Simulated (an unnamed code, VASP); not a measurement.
**SbMo in VASP and in the unnamed code**

INCAR

```
ALGO = Normal
EDIFF = 1E-6
EDIFFG = -0.04
ENCUT = 600
GGA = PE
IBRION = 2
ISIF = 3
ISMEAR = 0
LASPH = T
LCHARG = F
LREAL = F
LWAVE = F
NELM = 60
NSW = 90
PREC = Accurate
SIGMA = 0.1
```

Contents of KPOINTS:

```
k-points
0
Gamma
  6 6 6
```

POSCAR

```
SbMo
1.0
    0.0000000000      2.8759761882      2.8759761882
    2.8759761882      0.0000000000      2.8759761882
    2.8759761882      2.8759761882      0.0000000000
Sb Mo
1 1
Direct
    0.0000000000      0.0000000000      0.0000000000
    0.7500000000      0.7500000000      0.7500000000
```

Input for the unnamed code:

```yaml
crystal:
  lattice:
    - [0.0, 2.8759761882, 2.8759761882]
    - [2.8759761882, 0.0, 2.8759761882]
    - [2.8759761882, 2.8759761882, 0.0]
  atoms:
    - { symbol: Sb, position: [0.0, 0.0, 0.0] }
    - { symbol: Mo, position: [0.75, 0.75, 0.75] }
basis:
  ecutwfc: 420
kpoints:
  mp_grid: { grid: [6, 6, 6] }
hamiltonian:
  xc: pbe
scf:
  occupations: { method: gaussian, width: 0.1 }
  lower_state_search: "off"
output:
  forces: true
  stress: true
  eigenvalues: true
relax:
  adjacent_minimum: "off"
  f_tol: 0.04
  max_steps: 70
  cell: { stress_tol: 0.4 }
```

Alike in both runs: task relaxation of cell and atoms; functional PBE; k mesh 6 × 6 × 6; occupations gaussian, width 0.1 eV; no spin polarisation.

|  | VASP | unnamed code |
| --- | --- | --- |
| version | VASP 6.6.1 | unnamed code |
| potentials or method | VASP PAW PBE potentials, release 64 (Sb, Mo_sv) | scalar-relativistic, plane waves, PAW |
| plane-wave cutoff (eV) | 600 | 420 |
| valence electrons in the cell | 19 | 29 |

```csv
,VASP,unnamed code,unnamed code less VASP
"gap on the k mesh at the Fermi level, each at its own relaxed structure (eV)",none,none,-
relaxed volume (Å³/atom),28.81,28.72,-0.092
relaxed cell length with the largest relative difference (Å),4.335,4.331,-0.0046
energy change over the relaxation (meV/atom),-289,-293,-3.4
```

A gap of «none» marks a metal or a gap that the smearing closes. The two sets of potentials don't hold the same shells in valence.

Caveats: the volume moved by over 15 % (VASP). The runs have no spin-orbit coupling, so splittings on Sb are missing.

Time and hardware:

|  | VASP | unnamed code |
| --- | --- | --- |
| wall time | not given | 6.8 s |
| run on | 1 core | 1 thread |
| processor | Intel Xeon Platinum 8488C (Sapphire Rapids) | Intel Xeon 6975P-C (Granite Rapids) |
| launch command | `mpirun -np 1 vasp_std > vasp.out` | `dft run input.yaml --threads 1 --pin off --max-ram 2560MiB --backend cpu --events-out ev --progress --plain --runs-dir out` |

Each time is that of a single run on a shared host, so it is rough. The unnamed code's time covers its whole relaxation, of 5 steps. The unnamed code was a development build. These times show the scale of the cost.
